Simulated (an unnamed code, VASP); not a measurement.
**Cross-check of GeCl2 between VASP and the unnamed code**

Wanted: the spread between two codes on one cell, functional and k mesh. The cell is generated by rule, not measured, and may not be a known phase. The cell is taken from a series of runs on this material, whose earlier steps may have relaxed, scaled, displaced or heated it; both programs get it as it stands.

Program: the unnamed code. Level of theory: plane waves, with VASP 6.6.1 beside it; r2SCAN. Results are calculated unless marked as measured.

**1. Starting point**

The structure is orthorhombic, space group Amm2 (No. 38). The conventional cell has a = 3.933 Å, b = 8.958 Å, c = 9.353 Å, α = 90.00°, β = 90.00°, γ = 90.00°. Nearest to Ge lie 6 Cl at 2.53 to 2.92 Å. Ge has 5 Cl at 2.35 to 2.69 Å nearest. Nearest to Cl lie 3 Ge at 2.65 to 2.69 Å. Cl has 3 Ge at 2.35 to 2.92 Å nearest. Nearest to Cl lie 2 Ge at 2.53 Å. Farther neighbours and most contacts between anions are not listed.

Structure file:

```xyz
6
Lattice="3.9332 0.0000 0.0000 0.0000 4.4788 4.6763 0.0000 -4.4788 4.6763" Properties=species:S:1:pos:R:3 pbc="T T T"
Ge    0.0000    0.0000    0.0189
Ge    1.9666    0.0000    4.8695
Cl    0.0000   -1.8305    4.7644
Cl    0.0000    1.8305    4.7644
Cl    1.9666    0.0000    7.2161
Cl    1.9666    0.0000    1.6142
```

**2. VASP: relaxation of cell and atoms, r2SCAN, pair 1**

The relaxed volume is the usual yardstick between codes: in a stiff, nearly cubic crystal its relative difference is about their pressure difference at one cell divided by the bulk modulus.

Lines of VASP's logs that name or quote its potential files are left out.

The input, INCAR:

```
SYSTEM = GeCl2
PREC = Accurate
ENCUT = 550
EDIFF = 1E-07
NELM = 120
ISMEAR = 0
SIGMA = 0.01
LREAL = .FALSE.
ALGO = Normal
METAGGA = R2SCAN
LASPH = .TRUE.
NBANDS = 34
LORBIT = 11
LWAVE = .FALSE.
LCHARG = .FALSE.
ISIF = 3
IBRION = 2
NSW = 80
EDIFFG = -0.005
GGA_COMPAT = .FALSE.
NELMIN = 4
EFERMI = MIDGAP
LMIXTAU = .TRUE.
KPAR = 2
```

The input, POSCAR:

```
GeCl2
1.0
    3.9331700000      0.0000000000      0.0000000000
    0.0000000000      4.4787510000      4.6762980000
    0.0000000000     -4.4787510000      4.6762980000
Ge Cl
2 4
Direct
    0.0000000000      0.0020235024      0.0020235024
    0.5000000000      0.5206527685      0.5206527685
    0.0000000000      0.3050769200      0.7137736750
    0.0000000000      0.7137736750      0.3050769200
    0.5000000000      0.7715627832      0.7715627832
    0.5000000000      0.1725978541      0.1725978541
```

The input, KPOINTS:

```
Automatic mesh
0
Gamma
6 4 4
0 0 0
```

PAW data sets: Ge_d and Cl (PBE family, release 64).

Launch:

```bash
$ mpirun -np 2 vasp_std
```

Numbers of over 12 decimals in the logs are rounded to 6 here.

Log:

```text
[banner, memory and clock lines left out]
running    2 mpi-ranks, on    1 nodes
 distrk:  each k-point on    1 cores,    2 groups
 distr:  one band on    1 cores,    1 groups

 POSCAR found type information on POSCAR GeCl
 POSCAR found :  2 types and       6 ions
|                                                                             |
|               ----> ADVICE to this user running VASP <----                  |
|                                                                             |
|     You enforced a specific xc type in the INCAR file but a different       |
|     [... a line on the potential file left out ...]
|     I HOPE YOU KNOW WHAT YOU ARE DOING!                                     |
|                                                                             |

 LDA part: xc-table for (None), standard interpolation
 POSCAR, INCAR and KPOINTS ok, starting setup
 FFT: planning ... GRIDC
 FFT: planning ... GRID_SOFT
 FFT: planning ... GRID
 WAVECAR not read
 entering main loop
       N       E                     dE             d eps       ncg     rms          rms(c)
DAV:   1     0.582161815197E+03    0.58216E+03   -0.27589E+04  2422   0.298E+03
DAV:   2     0.542703423163E+02   -0.52789E+03   -0.51443E+03  2096   0.821E+02
DAV:   3    -0.600486967161E+02   -0.11432E+03   -0.11159E+03  2250   0.208E+02
DAV:   4    -0.676669506186E+02   -0.76183E+01   -0.75794E+01  2312   0.650E+01
DAV:   5    -0.678828839696E+02   -0.21593E+00   -0.21524E+00  2376   0.109E+01    0.887E+00
DAV:   6    -0.617627953486E+02    0.61201E+01   -0.28433E+00  2488   0.152E+01    0.636E+00
DAV:   7    -0.545329003410E+02    0.72299E+01   -0.23820E+00  2104   0.763E+00    0.178E+00
DAV:   8    -0.563886551607E+02   -0.18558E+01   -0.11099E+00  2230   0.578E+00    0.141E+00
DAV:   9    -0.567038821643E+02   -0.31523E+00   -0.25172E-01  2164   0.347E+00    0.116E+00
DAV:  10    -0.568203992859E+02   -0.11652E+00   -0.16543E-01  2134   0.338E+00    0.541E-01
DAV:  11    -0.566380764792E+02    0.18232E+00   -0.20708E-01  1904   0.375E+00    0.310E-01
DAV:  12    -0.567190596093E+02   -0.80983E-01   -0.19683E-02  1936   0.123E+00    0.176E-01
DAV:  13    -0.567326794153E+02   -0.13620E-01   -0.60033E-03  2072   0.624E-01    0.159E-01
DAV:  14    -0.567294327290E+02    0.32467E-02   -0.40024E-03  1956   0.551E-01    0.661E-02
DAV:  15    -0.567365970426E+02   -0.71643E-02   -0.22971E-03  2016   0.389E-01    0.776E-02
DAV:  16    -0.567370507268E+02   -0.45368E-03   -0.20405E-04  1996   0.124E-01    0.695E-02
DAV:  17    -0.567371328213E+02   -0.82094E-04   -0.69641E-05  2162   0.845E-02    0.394E-02
DAV:  18    -0.567371697180E+02   -0.36897E-04   -0.10216E-05  1960   0.364E-02    0.249E-02
DAV:  19    -0.567371618321E+02    0.78860E-05   -0.21215E-06  2012   0.140E-02    0.201E-02
DAV:  20    -0.567371743793E+02   -0.12547E-04   -0.24429E-06  1904   0.173E-02    0.114E-02
DAV:  21    -0.567371767808E+02   -0.24015E-05   -0.16357E-06  1684   0.107E-02    0.775E-03
DAV:  22    -0.567371774598E+02   -0.67893E-06   -0.24852E-07  1502   0.419E-03    0.481E-03
DAV:  23    -0.567371775389E+02   -0.79136E-07   -0.88337E-08  1258   0.291E-03
   1 F= -.56737178E+02 E0= -.56737178E+02  d E =-.567372E+02
[...]
2 F= -.56737294E+02 E0= -.56737294E+02  d E =-.116412E-03
[...]
3 F= -.56737296E+02 E0= -.56737296E+02  d E =-.118694E-03
[...]
4 F= -.56737296E+02 E0= -.56737296E+02  d E =-.118371E-03
[...]
5 F= -.56737306E+02 E0= -.56737306E+02  d E =-.979065E-05
 trial-energy change:   -0.000010  1 .order   -0.000010   -0.000012   -0.000009
 step:   3.4301(harm=  3.4301)  dis= 0.00118  next Energy=   -56.737317 (dE=-0.210E-04)
 bond charge predicted
       N       E                     dE             d eps       ncg     rms          rms(c)
DAV:   1    -0.567373610134E+02   -0.55378E-04   -0.97377E-03  2294   0.626E-01    0.715E-02
DAV:   2    -0.567373289414E+02    0.32072E-04   -0.44075E-04  2208   0.164E-01    0.324E-02
DAV:   3    -0.567373116217E+02    0.17320E-04   -0.49540E-05  2042   0.597E-02    0.155E-02
DAV:   4    -0.567373087056E+02    0.29161E-05   -0.22275E-05  2232   0.349E-02    0.525E-03
DAV:   5    -0.567373120150E+02   -0.33094E-05   -0.90371E-06  1904   0.239E-02    0.276E-03
DAV:   6    -0.567373136496E+02   -0.16346E-05   -0.23221E-06  1948   0.113E-02    0.177E-03
DAV:   7    -0.567373143324E+02   -0.68279E-06   -0.41476E-07  1732   0.445E-03    0.567E-04
DAV:   8    -0.567373145177E+02   -0.18526E-06   -0.10157E-07  1304   0.239E-03    0.380E-04
DAV:   9    -0.567373146580E+02   -0.14030E-06   -0.22794E-08   952   0.117E-03    0.138E-04
DAV:  10    -0.567373147185E+02   -0.60499E-07   -0.91231E-09   952   0.712E-04
   6 F= -.56737315E+02 E0= -.56737315E+02  d E =-.188088E-04
 curvature:  -1.78 expect dE=-0.181E-04 dE for cont linesearch -0.139E-06
 trial: gam= 0.95318 g(F)=  0.167E-05 g(S)=  0.850E-05 ort =-0.996E-06 (trialstep = 0.939E+00)
 search vector abs. value=  0.198E-04
 reached required accuracy - stopping structural energy minimisation
```

OUTCAR, selected parts (step 2):

```text
ion  position               nearest neighbor table
   1  0.000  0.002  0.002-   6 2.53   6 2.53   3 2.65   4 2.65
   2  0.500  0.521  0.521-   5 2.35   4 2.69   3 2.69   3 2.69   4 2.69
   3  0.000  0.305  0.714-   1 2.65   2 2.69   2 2.69
   4  0.000  0.714  0.305-   1 2.65   2 2.69   2 2.69
   5  0.500  0.772  0.772-   2 2.35
   6  0.500  0.173  0.173-   1 2.53   1 2.53

  LATTYP: Found a base centered orthorhombic cell.
 ALAT       =     8.9575020000
 B/A-ratio  =     1.0441076095
 C/A-ratio  =     0.4390922826

 Subroutine GETGRP returns: Found  4 space group operations
 (whereof  4 operations were pure point group operations)

The static configuration has the point symmetry C_2v.

 Found     28 irreducible k-points:

   k-points           NKPTS =     28   k-points in BZ     NKDIM =     28   number of bands    NBANDS=     34

   dimension x,y,z NGX =    30 NGY =   50 NGZ =   50
   dimension x,y,z NGXF=    60 NGYF=  100 NGZF=  100

   ENCUT  =  550.0 eV  40.42 Ry    6.36 a.u.   7.52 12.38 12.38*2*pi/ulx,y,z

   NELECT =      56.0000    total number of electrons

 k-points in reciprocal lattice and weights: Automatic mesh
   0.00000000  0.00000000  0.00000000       0.010
   0.16666667  0.00000000  0.00000000       0.021
   0.33333333  0.00000000  0.00000000       0.021
   0.50000000  0.00000000  0.00000000       0.010
   0.00000000  0.25000000  0.00000000       0.042
   0.16666667  0.25000000  0.00000000       0.083
   0.33333333  0.25000000  0.00000000       0.083
   0.50000000  0.25000000  0.00000000       0.042
   0.00000000  0.50000000  0.00000000       0.021
[...]
0.33333333  0.50000000  0.50000000       0.021
   0.50000000  0.50000000  0.50000000       0.010

 average (electrostatic) potential at core
       1 -83.2265       2 -83.0082       3 -97.0835       4 -97.0835       5 -97.1841
       6 -97.3510

 E-fermi :   2.2470

 k-point     1 :       0.0000    0.0000    0.0000
  band No.  band energies     occupation
    ...
     24      -1.0851      2.00000
     25      -0.9871      2.00000
     26      -0.8983      2.00000
     27      -0.5809      2.00000
     28       0.9895      2.00000
     29       3.3800      0.00000
     30       3.7288      0.00000
     31       4.3741      0.00000
     32       6.1842      0.00000
     33       6.2901      0.00000
    ...

 k-point     2 :       0.1667    0.0000    0.0000
  band No.  band energies     occupation
    ...
     24      -1.1739      2.00000
     25      -1.0256      2.00000
     26      -0.6438      2.00000
     27      -0.5779      2.00000
     28       1.1140      2.00000
     29       3.9634      0.00000
     30       4.3023      0.00000
     31       4.4325      0.00000
     32       6.1321      0.00000
     33       6.2216      0.00000
    ...

 k-point     3 :       0.3333    0.0000    0.0000
  band No.  band energies     occupation
    ...
     24      -1.2704      2.00000
     25      -1.2415      2.00000
     26      -0.9191      2.00000
     27      -0.2648      2.00000
     28       0.8278      2.00000
     29       4.6938      0.00000
     30       5.0530      0.00000
     31       5.1413      0.00000
     32       6.0946      0.00000
     33       6.1861      0.00000
    ...

  Total       -0.0075387      0.0189173     -0.0253508      0.0000000      0.0000000      0.0000000
  in kB       -0.0735096      0.1844614     -0.2471940      0.0000000      0.0000000      0.0000000
  external PRESSURE =      -0.0454141 kB  Pullay stress =       0.0000000 kB

  energy-cutoff  :      550.00
  volume of cell :      164.31
      direct lattice vectors                 reciprocal lattice vectors
     3.927564365  0.000000000  0.000000000     0.254610722  0.000000000  0.000000000
     0.000000000  4.475001018  4.674319396     0.000000000  0.111731818  0.106967444
     0.000000000 -4.475001018  4.674319396     0.000000000 -0.111731818  0.106967444

 POSITION                                       TOTAL-FORCE (eV/Angst)
 -----------------------------------------------------------------------------------
      0.00000      0.00000      0.01777         0.000000      0.000000     -0.000548
      1.96378      0.00000      4.86722         0.000000      0.000000      0.003405
      0.00000     -1.82937      4.76213         0.000000      0.000180     -0.001633
      0.00000      1.82937      4.76213         0.000000     -0.000180     -0.001633
      1.96378      0.00000      7.21408         0.000000      0.000000     -0.002734
      1.96378      0.00000      1.61446         0.000000      0.000000      0.003144
 -----------------------------------------------------------------------------------
    total drift:                                0.000000      0.000002      0.003454

  FREE ENERGIE OF THE ION-ELECTRON SYSTEM (eV)
  ---------------------------------------------------
  free  energy   TOTEN  =       -56.7373147185 eV

  energy  without entropy=      -56.7373147185  energy(sigma->0) =      -56.73731472

 reached required accuracy - stopping structural energy minimisation

 total charge
# of ion       s       p       d       tot
------------------------------------------
    1        1.410   0.525  10.025  11.960
    2        1.397   0.561  10.031  11.989
    3        1.614   3.522   0.000   5.136
    4        1.614   3.522   0.000   5.136
    5        1.612   3.535   0.000   5.147
    6        1.615   3.515   0.000   5.130
--------------------------------------------------
tot          9.262  15.180  20.056  44.498

[... 3 further parts left out ...]
```

CONTCAR:

```
GeCl2
   1.00000000000000
     3.9275643645155078    0.0000000000000000    0.0000000000000000
     0.0000000000000000    4.4750010178726418    4.6743193964026686
     0.0000000000000000   -4.4750010178726418    4.6743193964026686
  Ge              Cl
     2     4
Direct
     0.0000000000000000    0.0019011928332844    0.0019011928332844
     0.5000000000000000    0.5206346000711880    0.5206346000711880
     0.0000000000000000    0.3049937620313525    0.7137911795936384
     0.0000000000000000    0.7137911795936384    0.3049937620313525
     0.5000000000000000    0.7716721137448013    0.7716721137448013
     0.5000000000000000    0.1726946549257258    0.1726946549257258
```

The run keeps the 4 symmetry operations of its start, so it cannot find a distortion of lower symmetry.

(Continued in part 2 of 3.)

[Lines on the potential files, build, host, timing and source positions are cut from VASP's logs without a mark.]

[Logs are printed without paths, hosts, clocks, repeated set-up lines and the standing remarks that a program may print on its own settings, such as how far it seeks lower states.]

[Hosts, paths, dates, database ids (printed as entryN), source tags and the programs' standing remarks are cut or masked in the printed files.]

[VASP runs that did not converge can be left out without a line of their own.]
